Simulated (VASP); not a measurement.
Calculation: PBE GGA, VASP's PBE PAW potentials (set 64) (plane waves; VASP).

VASP input:

POSCAR:
```
Cu3N
1
    3.7498600000     0.0000000000     0.0000000000
    0.0000000000     3.7498600000     0.0000000000
    0.0000000000     0.0000000000     3.7498600000
Cu N
3 1
Direct
  0.0000000000   0.0000000000   0.5000000000
  0.5000000000   0.0000000000   0.0000000000
  0.0000000000   0.5000000000   0.0000000000
  0.0000000000   0.0000000000   0.0000000000
```

File KPOINTS:
```
Automatic mesh
0
Gamma
 6 6 6
0 0 0
```

### INCAR
```
ALGO = Normal
EDIFF = 1E-6
ENCUT = 400
GGA = PE
ISIF = 2
ISMEAR = -1
LASPH = T
LCHARG = F
LMAXMIX = 4
LREAL = F
LWAVE = F
NELM = 100
PREC = Accurate
SIGMA = 0.136
SYSTEM = Cu3N
```

POTCAR, in this order: Cu N (PBE.64 set). Program: vasp_std.

What VASP printed:

**OUTCAR**
```
 ion  position               nearest neighbor table
   1  0.000  0.000  0.500-   4 1.87   4 1.87   2 2.65   2 2.65   3 2.65   3 2.65   3 2.65   3 2.65
                             2 2.65   2 2.65
   2  0.500  0.000  0.000-   4 1.87   4 1.87   1 2.65   1 2.65   3 2.65   1 2.65   3 2.65   3 2.65
                             1 2.65   3 2.65
   3  0.000  0.500  0.000-   4 1.87   4 1.87   1 2.65   1 2.65   1 2.65   2 2.65   2 2.65   1 2.65
                             2 2.65   2 2.65
   4  0.000  0.000  0.000-   1 1.87   2 1.87   3 1.87   1 1.87   3 1.87   2 1.87
  LATTYP: Found a simple cubic cell.
 ALAT       =     3.7498600000
 Subroutine PRICEL returns:
 Original cell was already a primitive cell.
 Subroutine GETGRP returns: Found 48 space group operations
The static configuration has the point symmetry O_h .
The dynamic configuration has the point symmetry O_h .
 Subroutine INISYM returns: Found 48 space group operations
 Subroutine IBZKPT returns following result:
 Found     20 irreducible k-points:

 Following reciprocal coordinates:
            Coordinates               Weight
  0.000000  0.000000  0.000000      1.000000
  0.166667  0.000000  0.000000      6.000000
  0.333333  0.000000  0.000000      6.000000
  0.500000  0.000000  0.000000      3.000000
...
```

**OSZICAR**
```
       N       E                     dE             d eps       ncg     rms          rms(c)
DAV:   1     0.275092870829E+03    0.27509E+03   -0.15089E+04   920   0.220E+03
DAV:   2     0.810098148134E+01   -0.26699E+03   -0.25962E+03   920   0.385E+02
DAV:   3    -0.222319663622E+02   -0.30333E+02   -0.29708E+02  1367   0.162E+02
DAV:   4    -0.230883228879E+02   -0.85636E+00   -0.85426E+00  1282   0.305E+01
DAV:   5    -0.230957030387E+02   -0.73802E-02   -0.73795E-02  1368   0.274E+00    0.160E+01
DAV:   6    -0.205550994616E+02    0.25406E+01   -0.51292E+01  1214   0.155E+02    0.991E+00
DAV:   7    -0.182988441141E+02    0.22563E+01   -0.11139E+01  1068   0.845E+01    0.283E+00
DAV:   8    -0.183322528390E+02   -0.33409E-01   -0.86883E-01  1238   0.721E+00    0.157E+00
DAV:   9    -0.183046363217E+02    0.27617E-01   -0.37192E-02  1315   0.309E+00    0.340E-01
DAV:  10    -0.183033032706E+02    0.13331E-02   -0.13807E-02  1275   0.197E+00    0.157E-01
DAV:  11    -0.183029498072E+02    0.35346E-03   -0.34462E-03  1446   0.855E-01    0.657E-02
DAV:  12    -0.183028767038E+02    0.73103E-04   -0.85981E-04  1543   0.305E-01    0.247E-02
DAV:  13    -0.183028637222E+02    0.12982E-04   -0.71041E-05  1403   0.107E-01    0.750E-03
DAV:  14    -0.183028644143E+02   -0.69201E-06   -0.70545E-06  1080   0.217E-02
   1 F= -.18302864E+02 E0= -.18290259E+02  d E =-.252098E-01
```

OUTCAR:
```
------------------------ aborting loop because EDIFF is reached ----------------------------------------
  FORCE on cell =-STRESS in cart. coord.  units (eV):
  Direction    XX          YY          ZZ          XY          YZ          ZX
  --------------------------------------------------------------------------------------
  Total        2.2168858      2.2168858      2.2168858     -0.0000000     -0.0000000      0.0000000
  in kB       67.3610336     67.3610336     67.3610336     -0.0000000     -0.0000000      0.0000000
  external PRESSURE =      67.3610336 kB  Pullay stress =       0.0000000 kB
  volume of cell :       52.73
      direct lattice vectors                 reciprocal lattice vectors
     3.749860000  0.000000000  0.000000000     0.266676623  0.000000000  0.000000000
     0.000000000  3.749860000  0.000000000     0.000000000  0.266676623  0.000000000
     0.000000000  0.000000000  3.749860000     0.000000000  0.000000000  0.266676623
  FREE ENERGIE OF THE ION-ELECTRON SYSTEM (eV)
  ---------------------------------------------------
  free  energy   TOTEN  =       -18.3028644143 eV

  energy  without entropy=      -18.2776545843  energy(sigma->0) =      -18.29025950
```
(Selected blocks of OUTCAR.)

At this cut-off the stress carries a Pulay error, which pulls relaxed volumes low.

The structure comes from a computed database's Cu3N entry; how it stands against other phases isn't given here. The cell was not relaxed at this level.
